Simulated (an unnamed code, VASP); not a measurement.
# Co (Co(0001) film of 4 layers) in two plane-wave programs, part 2 of 2

Aim: how closely do two programs agree when they are given the same cell, functional and k mesh? The cell is taken from a series of runs on this material, whose earlier steps may have relaxed, scaled, displaced or heated it; both programs get it as it stands.

VASP 6.6.1 and the unnamed code.

So far: The starting structure; the unnamed code: single point, LDA.

### Step 3. VASP: single point, LDA

Level of this step: LDA, spin-polarised from a ferromagnetic start; plane waves and PAW (Co) (VASP).

The same cell, functional (in two slightly different forms), mesh and smearing now go to VASP, with its own data sets.

Lines of VASP's logs that name or quote its potential files are left out.

The input, INCAR:

```
SYSTEM = Co
PREC = Accurate
ENCUT = 520
EDIFF = 1E-06
NELM = 200
ISMEAR = 0
SIGMA = 0.1
LREAL = .FALSE.
ALGO = Normal
GGA = PW92
NBANDS = 30
ISPIN = 2
MAGMOM = 1.69 1.59 1.59 1.69
LASPH = .TRUE.
LMAXMIX = 4
LORBIT = 11
LWAVE = .FALSE.
LCHARG = .FALSE.
ISIF = 2
LDIPOL = .TRUE.
IDIPOL = 3
DIPOL = 0.5 0.5 0.5
LVHAR = .TRUE.
GGA_COMPAT = .FALSE.
NELMDL = -8
```

The input, POSCAR:

```
Co
1.0
    2.5043500000      0.0000000000      0.0000000000
   -1.2521800000      2.1688400000      0.0000000000
    0.0000000000      0.0000000000     17.1343900000
Co
4
Direct
    0.3333333300      0.6666666700      0.3209918400
    0.6666666633      0.3333333367      0.4403306100
    0.3333333300      0.6666666700      0.5596693900
    0.6666666633      0.3333333367      0.6790081600
```

The input, KPOINTS:

```
Automatic mesh
0
Gamma
9 9 1
0 0 0
```

Potentials, in the order of the species: Co (LDA family, release 64).

On the command line:

```bash
> mpirun -np 1 vasp_std
```

Numbers of over 12 decimals in the logs are rounded to 6 here.

Output:

```text
[banner, memory and clock lines left out]
running    1 mpi-ranks, on    1 nodes
 distrk:  each k-point on    1 cores,    1 groups
 distr:  one band on    1 cores,    1 groups

 POSCAR found type information on POSCAR Co
 POSCAR found :  1 types and       4 ions
|                                                                             |
|               ----> ADVICE to this user running VASP <----                  |
|                                                                             |
|     You enforced a specific xc type in the INCAR file but a different       |
|     [... a line on the potential file left out ...]
|     I HOPE YOU KNOW WHAT YOU ARE DOING!                                     |
|                                                                             |

 LDA part: xc-table for (Slater(with rela. corr.)+PW92), standard interpolation
 POSCAR, INCAR and KPOINTS ok, starting setup
 FFT: planning ... GRIDC
 FFT: planning ... GRID_SOFT
 FFT: planning ... GRID
 WAVECAR not read
 entering main loop
       N       E                     dE             d eps       ncg     rms          rms(c)
DAV:   1     0.252246028420E+03    0.25225E+03   -0.15802E+04  1440   0.133E+03
DAV:   2    -0.188253853805E+02   -0.27107E+03   -0.25314E+03  1440   0.286E+02
DAV:   3    -0.346118257537E+02   -0.15786E+02   -0.14969E+02  1614   0.997E+01
DAV:   4    -0.348376677732E+02   -0.22584E+00   -0.22564E+00  1580   0.127E+01
DAV:   5    -0.348461916980E+02   -0.85239E-02   -0.85236E-02  2260   0.168E+00
DAV:   6    -0.348462936746E+02   -0.10198E-03   -0.10198E-03  1626   0.210E-01
DAV:   7    -0.348462994920E+02   -0.58174E-05   -0.58174E-05  2270   0.429E-02
DAV:   8    -0.348462995633E+02   -0.71277E-07   -0.70971E-07  1106   0.557E-03    0.204E+01
DAV:   9    -0.426408141019E+02   -0.77945E+01   -0.76454E+01  1696   0.127E+02    0.433E+01
DAV:  10    -0.366868324000E+02    0.59540E+01   -0.36794E+01  1682   0.102E+02    0.338E+01
DAV:  11    -0.301776173650E+02    0.65092E+01   -0.15633E+01  1916   0.574E+01    0.101E+01
DAV:  12    -0.303694577125E+02   -0.19184E+00   -0.40590E+00  1770   0.302E+01    0.516E+00
DAV:  13    -0.303343759008E+02    0.35082E-01   -0.57466E-01  1564   0.105E+01    0.213E+00
DAV:  14    -0.303246760877E+02    0.96998E-02   -0.10879E-01  2284   0.399E+00    0.112E+00
[...]
DAV:  21    -0.303238036727E+02   -0.16994E-03   -0.69015E-05  1554   0.143E-01    0.447E-02
DAV:  22    -0.303239198625E+02   -0.11619E-03   -0.14930E-05  1532   0.377E-02    0.435E-02
DAV:  23    -0.303240270684E+02   -0.10721E-03   -0.13541E-05  1506   0.652E-02    0.101E-02
DAV:  24    -0.303240814431E+02   -0.54375E-04   -0.42249E-06  1380   0.219E-02    0.598E-03
DAV:  25    -0.303241428466E+02   -0.61403E-04   -0.18676E-06  1192   0.191E-02    0.497E-03
DAV:  26    -0.303241708472E+02   -0.28001E-04   -0.10152E-06  1186   0.120E-02    0.398E-03
DAV:  27    -0.303241786895E+02   -0.78422E-05   -0.38389E-07  1088   0.511E-03    0.169E-03
DAV:  28    -0.303241794570E+02   -0.76751E-06   -0.89837E-08  1054   0.224E-03
   1 F= -.30324179E+02 E0= -.30314576E+02  d E =-.192066E-01  mag=     6.3238
```

From OUTCAR (step 3):

```text
ion  position               nearest neighbor table
   1  0.333  0.667  0.321-   2 2.50   2 2.50   2 2.50
   2  0.667  0.333  0.440-   1 2.50   3 2.50   1 2.50   3 2.50   1 2.50   3 2.50
   3  0.333  0.667  0.560-   4 2.50   2 2.50   4 2.50   2 2.50   4 2.50   2 2.50
   4  0.667  0.333  0.679-   3 2.50   3 2.50   3 2.50

  LATTYP: Found a hexagonal cell.
 ALAT       =     2.5043500000
 C/A-ratio  =     6.8418511789

 Subroutine GETGRP returns: Found 12 space group operations
 (whereof 12 operations were pure point group operations)

The static configuration has the point symmetry D_3d.

 Found     12 irreducible k-points:

   k-points           NKPTS =     12   k-points in BZ     NKDIM =     12   number of bands    NBANDS=     30

   dimension x,y,z NGX =    20 NGY =   20 NGZ =  128
   dimension x,y,z NGXF=    40 NGYF=   40 NGZF=  256

   ENCUT  =  520.0 eV  38.22 Ry    6.18 a.u.   4.66  4.66 31.86*2*pi/ulx,y,z

   NELECT =      36.0000    total number of electrons

 k-points in reciprocal lattice and weights: Automatic mesh
   0.00000000  0.00000000  0.00000000       0.012
   0.11111111 -0.00000000  0.00000000       0.074
   0.22222222 -0.00000000  0.00000000       0.074
   0.33333333 -0.00000000  0.00000000       0.074
   0.44444444 -0.00000000  0.00000000       0.074
   0.11111111  0.11111111  0.00000000       0.074
   0.22222222  0.11111111  0.00000000       0.148
   0.33333333  0.11111111  0.00000000       0.148
   0.44444444  0.11111111  0.00000000       0.074
   0.22222222  0.22222222  0.00000000       0.074
   0.33333333  0.22222222  0.00000000       0.148
   0.33333333  0.33333333  0.00000000       0.025

 dipolmoment           0.000000      0.000000      0.000000 electrons x Angstroem

 average (electrostatic) potential at core
       1 -86.1162       2 -86.2223       3 -86.2223       4 -86.1162

 E-fermi :   1.9953

 spin component 1
 k-point     1 :       0.0000    0.0000    0.0000
  band No.  band energies     occupation
    ...
     20       1.0479      1.00000
     21       1.0480      1.00000
     22       1.1764      1.00000
     23       1.1764      1.00000
     24       1.1935      1.00000
     25       2.1272      0.03104
     26       6.8222      0.00000
     27       7.2555      0.00000
     28       9.7099      0.00000
     29      10.2106      0.00000
    ...

 k-point     2 :       0.1111   -0.0000    0.0000
  band No.  band energies     occupation
    ...
     19       0.6075      1.00000
     20       0.6974      1.00000
     21       1.0413      1.00000
     22       1.0563      1.00000
     23       1.2064      1.00000
     24       2.1533      0.01274
     25       3.2915      0.00000
     26       7.2295      0.00000
     27       7.5721      0.00000
     28      10.0867      0.00000
    ...

 k-point     3 :       0.2222   -0.0000    0.0000
  band No.  band energies     occupation
    ...
     19       0.6535      1.00000
     20       0.6926      1.00000
     21       1.0334      1.00000
     22       1.2566      1.00000
     23       1.6115      1.00000
     24       3.4419      0.00000
     25       5.1808      0.00000
     26       8.4467      0.00000
     27       8.4985      0.00000
     28      11.2093      0.00000
    ...

 k-point     4 :       0.3333   -0.0000    0.0000
  band No.  band energies     occupation
    ...
     18       0.9654      1.00000
     19       1.0148      1.00000
     20       1.0859      1.00000
     21       1.1500      1.00000
     22       1.3189      1.00000
     23       2.6035      0.00000
     24       5.0010      0.00000
     25       7.4307      0.00000
     26       9.7975      0.00000
     27      10.4363      0.00000
    ...

 k-point     5 :       0.4444   -0.0000    0.0000
  band No.  band energies     occupation
    ...
     16       1.1982      1.00000
     17       1.3526      1.00000
     18       1.4256      1.00000
     19       1.5138      1.00000
     20       1.5317      1.00000
     21       2.4430      0.00000
     22       2.6250      0.00000
     23       4.0762      0.00000
     24       5.6196      0.00000
     25       8.7123      0.00000
    ...

 k-point     6 :       0.1111    0.1111    0.0000
  band No.  band energies     occupation
    ...
     19       0.4837      1.00000
     20       0.7517      1.00000
     21       0.9858      1.00000
     22       1.2393      1.00000
     23       1.4619      1.00000
     24       3.0809      0.00000
     25       4.6430      0.00000
     26       8.0427      0.00000
     27       8.1956      0.00000
     28      10.8392      0.00000
    ...

  Total       -7.9580828     -7.9581509     -6.2582347      0.0000183     -0.0000000      0.0000000
  in kB     -137.0022974   -137.0034698   -107.7385790      0.0003158     -0.0000000      0.0000000
  external PRESSURE =    -127.2481154 kB  Pullay stress =       0.0000000 kB

  energy-cutoff  :      520.00
  volume of cell :       93.07
      direct lattice vectors                 reciprocal lattice vectors
     2.504350000  0.000000000  0.000000000     0.399305209  0.230538904  0.000000000
    -1.252180000  2.168840000  0.000000000     0.000000000  0.461075967  0.000000000
     0.000000000  0.000000000 17.134390000     0.000000000  0.000000000  0.058362159

 POSITION                                       TOTAL-FORCE (eV/Angst)
 -----------------------------------------------------------------------------------
     -0.00000      1.44589      5.50000         0.000000      0.000000      1.187194
      1.25217      0.72295      7.54480        -0.000000      0.000000     -0.500761
     -0.00000      1.44589      9.58959         0.000000      0.000000      0.500761
      1.25217      0.72295     11.63439        -0.000000      0.000000     -1.187194
 -----------------------------------------------------------------------------------
    total drift:                               -0.000001      0.000001     -0.000000

  FREE ENERGIE OF THE ION-ELECTRON SYSTEM (eV)
  ---------------------------------------------------
  free  energy   TOTEN  =       -30.3241794570 eV

  energy  without entropy=      -30.3049728765  energy(sigma->0) =      -30.31457617

 vacuum level on the upper side and lower side of the slab         7.239         7.239

 total charge
# of ion       s       p       d       tot
------------------------------------------
    1        0.470   0.378   7.244   8.092
    2        0.473   0.488   7.275   8.237
    3        0.473   0.488   7.275   8.237
    4        0.470   0.378   7.244   8.092
--------------------------------------------------
tot          1.886   1.733  29.038  32.656

 magnetization (x)
# of ion       s       p       d       tot
------------------------------------------
    1       -0.013  -0.036   1.696   1.647
    2       -0.016  -0.045   1.606   1.545
    3       -0.016  -0.045   1.606   1.545
    4       -0.013  -0.036   1.696   1.647
--------------------------------------------------
tot         -0.058  -0.161   6.604   6.385

[... 6 further parts left out ...]
```

The run ends at a pressure of -12.72 GPa, with forces up to 1.2 eV/Å.

### Step 4. Differences

Known differences besides the potentials themselves: VASP starts from the moments at which the unnamed code ended; the unnamed code cuts the interaction across the vacuum, VASP repeats the sheet with a dipole correction (LDIPOL); the data sets hold 68 valence electrons in the unnamed code (on its default PAW (the set named soft_2) files) and 36 in VASP; the cutoff is 420 eV in the unnamed code and 520 eV in VASP; VASP's log shows a relativistic correction to its local exchange, the unnamed code's none; site moments are counted in spheres of each program's own size. Total energies have different zeros and are not compared.

Both answers:

| quantity | unnamed code | VASP | difference |
| --- | --- | --- | --- |
| total moment (μB) | 6.33 | 6.32 | +0.01 |
| moment on Co1 (μB) | 1.69 | 1.65 | +0.04 |
| moment on Co4 (μB) | 1.69 | 1.65 | +0.04 |
| moment on Co2 (μB) | 1.59 | 1.54 | +0.05 |
| moment on Co3 (μB) | 1.59 | 1.54 | +0.05 |

Forces (eV/Å; atoms numbered as in POSCAR):

```csv
atom,"unnamed code x, y, z","VASP x, y, z"
Co1,"0.000, 0.000, 1.177","0.000, 0.000, 1.187"
Co2,"0.000, 0.000, -0.509","0.000, 0.000, -0.501"
Co3,"0.000, 0.000, 0.509","0.000, 0.000, 0.501"
Co4,"0.000, 0.000, -1.177","0.000, 0.000, -1.187"
```

The forces differ by 5.4 meV/Å r.m.s., which is 1.0 % of the r.m.s. force of 0.526 eV/Å (both taken over all components). Where the cell holds vacuum, a pressure given here is an average over it and none of the material.

### Step 5. The unnamed code: zone-centre phonons, LDA

Second derivatives magnify differences that forces hide, and they need a tight electronic threshold.

The cell is taken from a series of runs on this material, whose earlier steps may have relaxed, scaled, displaced or heated it; both programs get it as it stands.

The input, input.yaml:

```yaml
crystal:
  lattice:
    - [2.3942852988, 2.7598e-06, 0.0]
    - [-1.1971450395, 2.0735105127, 0.0]
    - [0.0, 0.0, 36.0687825065]
  atoms:
    - { symbol: Co, position: [0.3333333333, 0.6666666667, 0.1562195678], spin: 1.8 }
    - { symbol: Co, position: [0.6666666667, 0.3333333333, 0.2094977612], spin: 1.71 }
    - { symbol: Co, position: [0.3333333333, 0.6666666667, 0.2655498786], spin: 1.71 }
    - { symbol: Co, position: [0.6666666667, 0.3333333333, 0.318828072], spin: 1.8 }
  periodic: [true, true, false]
kpoints:
  mp_grid: { grid: [8, 8, 1] }
hamiltonian:
  xc: lda
scf:
  occupations: { method: gaussian, width: 0.15 }
output:
  eigenvalues: true
  populations: true
magnetization:
  spin_polarized: true
phonons:
  method: dfpt
  qmesh: [2, 2, 1]
  temperatures: { t_max: 1000, t_step: 50 }
  qpath:
    path:
      - [0.0, 0.0, 0.0]
      - [0.5, 0.0, 0.0]
      - [0.33333333, 0.33333333, 0.0]
      - [0.0, 0.0, 0.0]
    npoints: 10
  electrical_resistivity:
    mesh: [12, 12, 1]
    temperatures: [20.0, 50.0, 77.0, 100.0, 150.0, 200.0, 300.0, 400.0, 600.0, 800.0]
  electron_occupations: "off"
```

On the command line:

```bash
> dft run input.yaml --threads 4 --pin off --max-ram 16384MiB --backend cpu --events-out ev --progress --plain --runs-dir out
```

Output:

```text
[...]
vibrations of 4 cells: unjudged by the run; compare a larger repeat
  the changes of the potential over all sites missed a rigid shift's by 0.22 % (the site terms' by 0.02 %)
  between the force constants' wavevectors the phonons are obtained by Fourier interpolation alone: phonons.electron_occupations is off
--- Löwdin populations: 4 sites ---
  site symbol       q [e]    m [muB]
     0     Co     16.7936     1.7543
     1     Co     16.7898     1.6829
     2     Co     16.7898     1.6829
     3     Co     16.7936     1.7543
  spilling = 0.012252 (of n_electrons = 68.000000)
```

Wall time 9.8 min (4 threads of Arm Neoverse V2, shared host); peak memory 1.9 GiB.

### Step 6. VASP: zone-centre phonons, LDA

The same cell, functional (in two slightly different forms), mesh and smearing now go to VASP, with its own data sets.

The input, INCAR:

```
SYSTEM = Co
PREC = Accurate
ENCUT = 600
EDIFF = 1E-08
NELM = 200
ISMEAR = 0
SIGMA = 0.15
LREAL = .FALSE.
ALGO = Normal
GGA = PW92
NBANDS = 30
ISPIN = 2
MAGMOM = 1.72 1.67 1.67 1.72
LASPH = .TRUE.
LMAXMIX = 4
LORBIT = 11
LWAVE = .FALSE.
LCHARG = .FALSE.
ISIF = 2
IBRION = 8
GGA_COMPAT = .FALSE.
NELMDL = -8
```

The input, POSCAR:

```
Co
1.0
    2.3942852988      0.0000027598      0.0000000000
   -1.1971450395      2.0735105127      0.0000000000
    0.0000000000      0.0000000000     36.0687825065
Co
4
Direct
    0.3333333334      0.6666666668      0.1562195678
    0.6666666668      0.3333333334      0.2094977612
    0.3333333334      0.6666666668      0.2655498786
    0.6666666668      0.3333333334      0.3188280720
```

The input, KPOINTS:

```
Automatic mesh
0
Gamma
8 8 1
0 0 0
```

On the command line:

```bash
> mpirun -np 1 vasp_std
```

Output:

```text
[banner, memory and clock lines left out]
running    1 mpi-ranks, on    1 nodes
[...]
[... a notice as in an earlier step ...]

 LDA part: xc-table for (Slater(with rela. corr.)+PW92), standard interpolation
 POSCAR, INCAR and KPOINTS ok, starting setup
[...]
entering main loop
       N       E                     dE             d eps       ncg     rms          rms(c)
DAV:   1     0.271282607944E+03    0.27128E+03   -0.15987E+04  1208   0.122E+03
DAV:   2    -0.193587683157E+02   -0.29064E+03   -0.27229E+03  1256   0.280E+02
DAV:   3    -0.350131152497E+02   -0.15654E+02   -0.15160E+02  1362   0.968E+01
DAV:   4    -0.352947417415E+02   -0.28163E+00   -0.27455E+00  1400   0.147E+01
[...]
DAV:  39    -0.308216983226E+02   -0.12304E-05   -0.18006E-08  1000   0.758E-04    0.345E-04
DAV:  40    -0.308216992779E+02   -0.95524E-06   -0.25481E-08  1002   0.778E-04    0.330E-04
DAV:  41    -0.308216994649E+02   -0.18699E-06   -0.45336E-09   944   0.385E-04    0.119E-04
[...]
RMM:  16    -0.156675702720E+00    0.21730E-06   -0.49144E-09  7577   0.379E-05    0.328E-05
RMM:  17    -0.156675747104E+00   -0.44384E-07    0.24313E-09  6637   0.216E-05    0.949E-06
RMM:  18    -0.156675756031E+00   -0.89270E-08    0.15737E-09  7681   0.103E-05    0.709E-06
 first order change of Fermi-energy   0.55426E-03
 force on displaced ion       2 direction 1 :  -2.585   0.002  -0.001
 Linear response progress:
  Degree of freedom:   4/  4
       N       E                     dE             d eps       ncg     rms          rms(c)
RMM:   1    -0.219694845141E+00   -0.21969E+00   -0.20166E-01  2404   0.237E+00
RMM:   2    -0.201910036034E+00    0.17785E-01   -0.50884E-03  1498   0.117E+00    0.674E-01
RMM:   3    -0.270322428988E+00   -0.68412E-01   -0.21900E-02  1869   0.134E+00    0.349E+00
RMM:   4    -0.211984813530E+00    0.58338E-01   -0.21571E-02  1751   0.129E+00    0.131E+00
[...]
RMM:  25    -0.201921720243E+00    0.65775E-07   -0.24587E-09  1834   0.703E-05    0.447E-05
RMM:  26    -0.201921651313E+00    0.68931E-07   -0.14873E-09  2143   0.385E-05    0.452E-05
RMM:  27    -0.201921645286E+00    0.60270E-08   -0.13605E-09  1981   0.286E-05    0.203E-05
 first order change of Fermi-energy  -0.68086E-01
 force on displaced ion       2 direction 3 :  -0.000   0.000 -11.880
 Linear response finished
```

Hardware: 1 MPI rank of Intel Xeon 6975P-C (Granite Rapids), shared host.

OUTCAR, selected parts (step 6):

```text
  Total        0.5461071      0.5461071     -0.2735519     -0.0000000      0.0000000      0.0000000
  in kB        4.8862363      4.8862363     -2.4475769     -0.0000000      0.0000000      0.0000000
  external PRESSURE =       2.4416319 kB  Pullay stress =       0.0000000 kB

 POSITION                                       TOTAL-FORCE (eV/Angst)
 -----------------------------------------------------------------------------------
     -0.00000      1.38234      5.63465        -0.000000      0.000000      0.071278
      1.19714      0.69117      7.55633        -0.000000     -0.000000     -0.083055
     -0.00000      1.38234      9.57806        -0.000000      0.000000      0.083055
      1.19714      0.69117     11.49974         0.000000     -0.000000     -0.071278
 -----------------------------------------------------------------------------------
    total drift:                                0.000000      0.000000      0.000229

 magnetization (x)
# of ion       s       p       d       tot
------------------------------------------
    1       -0.004  -0.021   1.701   1.675
    2       -0.011  -0.035   1.656   1.610
    3       -0.011  -0.035   1.656   1.610
    4       -0.004  -0.021   1.701   1.675
--------------------------------------------------
tot         -0.030  -0.112   6.714   6.572

[... 2 further parts left out ...]
```

### Step 7. Side by side

What differs besides the data sets and the points named for the pairs above, as far as they apply: the unnamed code cuts the interaction across the vacuum, VASP repeats the sheet without a dipole correction; VASP's run holds the zone centre alone; the data sets hold 68 valence electrons in the unnamed code (on its default PAW (the set named soft_2) files) and 36 in VASP; the cutoff is 420 eV in the unnamed code and 600 eV in VASP. Total energies have different zeros and are not compared.

Compared:

```csv
quantity,unnamed code,VASP,difference
optical mode 1 to 2 (cm⁻¹),65.5,63.4,+3.39 %
optical mode 3 (cm⁻¹),139.0,136.0,+2.16 %
optical mode 4 (cm⁻¹),139.0,136.4,+1.86 %
optical mode 5 (cm⁻¹),139.2,136.4,+2.04 %
optical mode 6 to 7 (cm⁻¹),142.0,138.5,+2.54 %
optical mode 8 (cm⁻¹),271.3,268.0,+1.20 %
optical mode 9 (cm⁻¹),303.1,298.5,+1.57 %
```

Modes are paired by rising frequency, not by their patterns, so a pair may set unlike modes beside each other; they are those without the splitting of longitudinal modes. Moments aren't recorded for both runs of this pair, so they may hold unlike magnetic states. Where the cell holds vacuum, a pressure given here is an average over it and none of the material.

### Step 8. Summary of results

* r.m.s. force difference (single point, LDA): 1.0 % of the r.m.s. force
* r.m.s. difference of the optical zone-centre modes, each program's sorted by frequency (zone-centre phonons, LDA): 3.1 cm⁻¹
* difference in optical mode 1 to 2 (zone-centre phonons, LDA): +3.4 %

The r.m.s. force difference is 1.0 % of the r.m.s. force (single point, LDA), within the 3 % picked in this series as the mark of a large difference. The data sets hold unlike numbers of valence electrons (68 in the unnamed code and 36 in VASP), so part of the differences may come from the potentials. Among the rows given in per cent, the largest difference of the zone-centre phonons, LDA pair is in optical mode 1 to 2, +3.4 %. How closely two codes agree says nothing of how well the functional describes the real material.

[Lines on the potential files, build, host, timing and source positions are cut from VASP's logs without a mark.]

[Logs are printed without paths, hosts, clocks, repeated set-up lines and the standing remarks that a program may print on its own settings, such as how far it seeks lower states.]

[Hosts, paths, dates, database ids (printed as entryN), source tags and the programs' standing remarks are cut or masked in the printed files.]

[VASP runs that did not converge can be left out without a line of their own.]
